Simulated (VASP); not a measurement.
All values below come from PBEsol GGA, VASP's PBE PAW potentials (set 64) (plane waves; VASP). For the first row: Settings: 400 eV cut-off, 9×9×9 Γ-centred mesh, tetrahedra with Blöchl corrections, potentials Ge_d Ta_pv.

| system | energy (eV/atom) |
|---|---|
| Ta$_{3}$Ge (relaxed from the D03 structure, space group Fm-3m) | -10.5841 |
| Ge (diamond) | -4.9367 |
| Ta (bcc) | -12.5512 |

The references are the elements' solids at the same level; no temperature or zero-point terms are added.

Q: What is the formation energy per atom of Ta$_{3}$Ge in this hypothetical cubic D03 structure (the real compound is tetragonal)?

A: The references average (1×(-4.9367) + 3×(-12.5512))/4 = -10.6476 eV, so the formation energy is -10.5841 − (-10.6476) = 0.063 eV/atom.
